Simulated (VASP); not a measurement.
# BaHF (P3m1) in VASP: single point with PBE

Aim: the single point of BaHF with PBE.

All numbers are computed with VASP 6.6.1; they aren't measurements. Logs are shortened: lines on timing, memory, paths and dates and some standing lists are left out, and cuts for length are marked.

## 1. The cell of the first run

The structure is trigonal, space group P3m1 (No. 156). Conventional cell: a = 3.840 Å, b = 3.840 Å, c = 6.143 Å, α = 90.00°, β = 90.00°, γ = 120.00°. Ba (site symmetry 3m) has 3 F at 2.70 Å and 3 H at 2.70 Å within 3.6 Å. F (site symmetry 3m) has 3 Ba at 2.70 Å within 3.6 Å. Within 3.6 Å of H (site symmetry 3m) lie 3 Ba at 2.70 Å.

## 2. Single point, PBE

Contents of INCAR:

```
PREC     = Accurate       # precision mode
ENCUT    = 520            # plane-wave cutoff, eV
EDIFF    = 1E-6           # SCF threshold, eV
ISMEAR   = 0              # smearing method
SIGMA    = 0.1            # smearing width, eV
LREAL    = F              # projectors in reciprocal space
LASPH    = T              # aspherical terms in the spheres
NELM     = 60             # most SCF steps
ALGO     = Normal         # electronic algorithm
ISIF     = 2              # what is computed and relaxed
LWAVE    = F              # write WAVECAR
LCHARG   = T              # write CHGCAR
GGA      = PE             # functional
LELF     = T              # ELF
LVHAR    = T            
NBANDS   = 16             # bands
```

Contents of KPOINTS:

```
Automatic mesh
0
Gamma
  6 6 4
```

Contents of POSCAR:

```
BaHF
1.0
    3.8395522800      0.0000000000      0.0000000000
   -1.9197761400      3.3251498100      0.0000000000
    0.0000000000      0.0000000000      6.1432836500
Ba F H
1 1 1
Direct
    0.0000000000      0.0000000000      0.0000000000
    0.3333333300      0.6666666700      0.2500000000
    0.6666666700      0.3333333300      0.7500000000
```

Potentials or basis: VASP PAW PBE potentials, release 64 (Ba_sv, F, H).

On the command line:

```console
> cat potpaw_PBE.64/Ba_sv/POTCAR potpaw_PBE.64/F/POTCAR potpaw_PBE.64/H/POTCAR > POTCAR
> mpirun -np 1 vasp_std > vasp.out
```

OUTCAR:

```text
PREC = Accurate
   ENCUT = 520
   EDIFF = 1E-6
   ISMEAR = 0
   LREAL = F
   LASPH = T
   NELM = 60
   ISIF = 2
   GGA = PE

 ion  position               nearest neighbor table
   1  0.000  0.000  0.000-   2 2.70   3 2.70   2 2.70   3 2.70   3 2.70   2 2.70
   2  0.333  0.667  0.250-   1 2.70   1 2.70   1 2.70
   3  0.667  0.333  0.750-   1 2.70   1 2.70   1 2.70

  LATTYP: Found a hexagonal cell.
 ALAT       =     3.8395522800
 C/A-ratio  =     1.6000000005

  Lattice vectors:

 A1 = (   3.8395522800,   0.0000000000,   0.0000000000)
 A2 = (  -1.9197761400,   3.3251498100,   0.0000000000)
 A3 = (   0.0000000000,   0.0000000000,   6.1432836500)

Analysis of symmetry for initial positions (statically):
=====================================================================
 Subroutine PRICEL returns:
 Original cell was already a primitive cell.

 Routine SETGRP: Setting up the symmetry group for a
 hexagonal supercell.

 Subroutine GETGRP returns: Found  6 space group operations
 (whereof  6 operations were pure point group operations)
 out of a pool of 24 trial point group operations.

The static configuration has the point symmetry C_3v.

Analysis of symmetry for dynamics (positions and initial velocities):
=====================================================================
 Subroutine PRICEL returns:
 Original cell was already a primitive cell.

 Routine SETGRP: Setting up the symmetry group for a
 hexagonal supercell.

 Subroutine GETGRP returns: Found  6 space group operations
 (whereof  6 operations were pure point group operations)
 out of a pool of 24 trial point group operations.

The dynamic configuration has the point symmetry C_3v.

 Subroutine INISYM returns: Found  6 space group operations
 (whereof  6 operations are pure point group operations),
 and found     1 'primitive' translations

----------------------------------------------------------------------------------------

                                     Primitive cell

  volume of cell :      78.4318

  direct lattice vectors                    reciprocal lattice vectors
     3.839552280  0.000000000  0.000000000     0.260447033  0.150369165  0.000000000
    -1.919776140  3.325149810  0.000000000     0.000000000  0.300738330  0.000000000
     0.000000000  0.000000000  6.143283650     0.000000000  0.000000000  0.162779396

  length of vectors
     3.839552280  3.839552277  6.143283650     0.300738329  0.300738330  0.162779396

  position of ions in fractional coordinates (direct lattice)
     0.000000000  0.000000000  0.000000000
     0.333333330  0.666666670  0.250000000
     0.666666670  0.333333330  0.750000000

  ion indices of the primitive-cell ions
   primitive index   ion index
                 1           1
                 2           2
                 3           3

----------------------------------------------------------------------------------------

 KPOINTS: Automatic mesh

Automatic generation of k-mesh.
 Grid dimensions read from file:
 generate k-points for:    6    6    4

 Generating k-lattice:

  Cartesian coordinates                     Fractional coordinates (reciprocal lattice)
     0.043407839  0.025061527  0.000000000     0.166666667  0.000000000  0.000000000
     0.000000000  0.050123055  0.000000000     0.000000000  0.166666667  0.000000000
     0.000000000  0.000000000  0.040694849     0.000000000  0.000000000  0.250000000

  Length of vectors
     0.050123055  0.050123055  0.040694849

  Shift w.r.t. Gamma in fractional coordinates (k-lattice)
     0.000000000  0.000000000  0.000000000

 Subroutine IBZKPT returns following result:
 ===========================================

 Found     24 irreducible k-points:

 Following reciprocal coordinates:
            Coordinates               Weight
  0.000000  0.000000  0.000000      1.000000
  0.166667 -0.000000  0.000000      6.000000
  0.333333 -0.000000  0.000000      6.000000
  0.500000 -0.000000  0.000000      3.000000
  0.166667  0.166667  0.000000      6.000000
  0.333333  0.166667  0.000000     12.000000
[... 16 lines left out ...]
  0.333333  0.166667  0.500000     12.000000
  0.333333  0.333333  0.500000      2.000000
   k-points           NKPTS =     24   k-points in BZ     NKDIM =     24   number of bands    NBANDS=     16
   number of dos      NEDOS =    301   number of ions     NIONS =      3
   total plane-waves  NPLWV =  43200
   dimension x,y,z NGX =    30 NGY =   30 NGZ =   48
   dimension x,y,z NGXF=    60 NGYF=   60 NGZF=   96
   ions per type =               1   1   1
   NGX,Y,Z   is equivalent  to a cutoff of  12.99, 12.99, 12.99 a.u.
   NGXF,Y,Z  is equivalent  to a cutoff of  25.98, 25.98, 25.98 a.u.
 SYSTEM =  unknown system
   PREC   = accura    normal or accurate (medium, high low for compatibility)
   ISTART =      0    job   : 0-new  1-cont  2-samecut
   ICHARG =      2    charge: 1-file 2-atom 10-const
   ISPIN  =      1    spin polarized calculation?
   LNONCOLLINEAR =      F non collinear calculations
   LSORBIT =      F    spin-orbit coupling
   LASPH  =      T    aspherical Exc in radial PAW
   ENCUT  =  520.0 eV  38.22 Ry    6.18 a.u.   7.14  7.14 11.42*2*pi/ulx,y,z
   NELM   =     60;   NELMIN=  2; NELMDL= -5     # of ELM steps
   EDIFF  = 0.1E-05   stopping-criterion for ELM
   LREAL  =      F    real-space projection
   EDIFFG = 0.1E-04   stopping-criterion for IOM
   NSW    =      0    number of steps for IOM
   IBRION =     -1    ionic relax: 0-MD 1-quasi-New 2-CG
   NFREE  =      0    steps in history (QN), initial steepest desc. (CG)
   ISIF   =      2    stress and relaxation
   ISYM   =      2    0-nonsym 1-usesym 2-fastsym
   POTIM  = 0.5000    time-step for ionic-motion
   TEBEG  =    0.0;   TEEND  =   0.0 temperature during run
   PSTRESS=    0.0 pullay stress
   NELECT =      18.0000    total number of electrons
   NUPDOWN=      -1.0000    fix difference up-down
   EMIN   =  10.00;   EMAX   =-10.00  energy-range for DOS
   EFERMI =   0.00;   METHOD = LEGACY
   ISMEAR =     0;   SIGMA  =   0.10  broadening in eV -4-tet -1-fermi 0-gaus
   EFERMI_NEDOS =   21; number of points for ismear=-14 and -15
   IALGO  =     38    algorithm
   IMIX   =      4    mixing-type and parameters
     AMIX     =   0.40;   BMIX     =  1.00
     AMIX_MAG =   1.60;   BMIX_MAG =  1.00
  volume/ion in A,a.u.               =      26.14       176.43
  Fermi-wavevector in a.u.,A,eV,Ry     =   1.002309  1.894089 13.668725  1.004623
  Thomas-Fermi vector in A             =   2.134788
   LORBIT       =      0    0 simple, 1 ext, 2 COOP (PROOUT), +10 PAW based schemes
   GGA     = PE    functional components
   LHFCALC =     F    Hartree Fock is set to
   AEXX    =    0.0000 exact exchange contribution
   IVDW    =     0    specifies the selected vdW correction
   LEPSILON=     F    determine dielectric tensor
   LRPA    =     F    only Hartree local field effects (RPA)
 non-spin polarized calculation
 Gauss-broadening in eV      SIGMA  =   0.10
  energy-cutoff  :      520.00
  volume of cell :       78.43
 maximum number of plane-waves:      2127
 NGX is ok and might be reduce to    30
   NGX = 15   NGY = 15   NGZ = 23

 number of electron      18.0000005 magnetization

 Free energy of the ion-electron system (eV)
  ---------------------------------------------------
  ext. energy  EPLUGINS =         0.00000000
  ---------------------------------------------------
  free energy    TOTEN  =       -12.21786600 eV

  energy without entropy =      -12.21786600  energy(sigma->0) =      -12.21786600

 E-fermi :  -0.9006     XC(G=0):  -7.0347

 val. band max:       -1.4380927186   @ k =   0.3333   0.3333   0.5000
 cond. band min:       1.1992724184   @ k =   0.5000  -0.0000   0.0000
 fundamental gap:      2.6373651370
 Fermi energy:        -0.9005924580

 k-point     1 :       0.0000    0.0000    0.0000
  band No.  band energies     occupation
      1     -28.0871      2.00000
      2     -22.6662      2.00000
      3     -12.9926      2.00000
      4     -12.6752      2.00000
      5     -12.6752      2.00000
      6      -4.4393      2.00000
[... 8 lines left out ...]
     15       6.0508      0.00000
     16       7.5073      0.00000

 k-point     2 :       0.1667   -0.0000    0.0000
  band No.  band energies     occupation
      1     -28.0372      2.00000
      2     -22.6816      2.00000
      3     -13.0817      2.00000
      4     -12.8927      2.00000
      5     -12.7585      2.00000
      6      -4.4196      2.00000
[... 8 lines left out ...]
     15       6.7015      0.00000
     16       8.5147      0.00000

 k-point     3 :       0.3333   -0.0000    0.0000
  band No.  band energies     occupation
      1     -27.9344      2.00000
      2     -22.7157      2.00000
      3     -13.5909      2.00000
      4     -12.9295      2.00000
      5     -12.9177      2.00000
      6      -4.4830      2.00000
[... 8 lines left out ...]
     15       6.6760      0.00000
     16       8.3744      0.00000

 k-point     4 :       0.5000   -0.0000    0.0000
  band No.  band energies     occupation
      1     -27.8812      2.00000
      2     -22.7348      2.00000
      3     -13.8424      2.00000
      4     -12.9939      2.00000
      5     -12.9248      2.00000
      6      -4.4084      2.00000
[... 8 lines left out ...]
     15       7.4732      0.00000
     16       8.7179      0.00000
[... 324 lines left out ...]
 k-point    22 :       0.1667    0.1667    0.5000
  band No.  band energies     occupation
      1     -27.9604      2.00000
      2     -22.7067      2.00000
      3     -13.4109      2.00000
      4     -12.9760      2.00000
      5     -12.8974      2.00000
      6      -4.3781      2.00000
[... 8 lines left out ...]
     15       6.2563      0.00000
     16       7.6371      0.00000

 k-point    23 :       0.3333    0.1667    0.5000
  band No.  band energies     occupation
      1     -27.8813      2.00000
      2     -22.7338      2.00000
      3     -13.7240      2.00000
      4     -13.1533      2.00000
      5     -12.9231      2.00000
      6      -4.3900      2.00000
[... 8 lines left out ...]
     15       7.3346      0.00000
     16       8.5458      0.00000

 k-point    24 :       0.3333    0.3333    0.5000
  band No.  band energies     occupation
      1     -27.8546      2.00000
      2     -22.7426      2.00000
      3     -13.6456      2.00000
      4     -13.4252      2.00000
      5     -12.9227      2.00000
      6      -4.4653      2.00000
[... 8 lines left out ...]
     15       6.9632      0.00000
     16       8.8803      0.00000

------------------------ aborting loop because EDIFF is reached ----------------------------------------

  FORCE on cell =-STRESS in cart. coord.  units (eV):
  Direction    XX          YY          ZZ          XY          YZ          ZX
  --------------------------------------------------------------------------------------
  -------------------------------------------------------------------------------------
  Total        2.2175862      2.2175862     -3.4115606      0.0000000     -0.0000000     -0.0000000
  in kB       45.3000547     45.3000546    -69.6901347      0.0000000     -0.0000000     -0.0000000
  external PRESSURE =       6.9699915 kB  Pullay stress =       0.0000000 kB

 VOLUME and BASIS-vectors are now :
 -----------------------------------------------------------------------------
  energy-cutoff  :      520.00
  volume of cell :       78.43
      direct lattice vectors                 reciprocal lattice vectors
     3.839552280  0.000000000  0.000000000     0.260447033  0.150369165  0.000000000
    -1.919776140  3.325149810  0.000000000     0.000000000  0.300738330  0.000000000
     0.000000000  0.000000000  6.143283650     0.000000000  0.000000000  0.162779396

 POSITION                                       TOTAL-FORCE (eV/Angst)
 -----------------------------------------------------------------------------------
      0.00000      0.00000      0.00000        -0.000000      0.000000      0.436897
     -0.00000      2.21677      1.53582         0.000000     -0.000000     -1.285826
      1.91978      1.10838      4.60746        -0.000000      0.000000      0.848929
 -----------------------------------------------------------------------------------
    total drift:                                0.000036     -0.000021     -0.000265

  FREE ENERGIE OF THE ION-ELECTRON SYSTEM (eV)
  ---------------------------------------------------
  free  energy   TOTEN  =       -12.2178659967 eV

  energy  without entropy=      -12.2178659967  energy(sigma->0) =      -12.21786600
```

It took 16 s on 1 thread of Intel Xeon 6975P-C (Granite Rapids), shared host; peak memory 0.21 GiB.

Results:

```
Free energy            : -12.2179 eV
Pressure               : 0.7 GPa
Largest force          : 1.286 eV/Å
Band gap on the k mesh : 2.64 eV (least direct gap 2.76 eV)
```

Forces in eV/Å, atoms in the order of the input:
```
Ba   0.000  0.000  0.437
F    0.000  0.000 -1.286
H    0.000  0.000  0.849
```

Caveat: the stress differs along the axes, from -7 to 5 GPa; spin-orbit coupling is left out, which moves the levels of the heavy elements; forces of over 1 eV/Å act on the atoms, so gaps and moduli don't describe the material at rest.
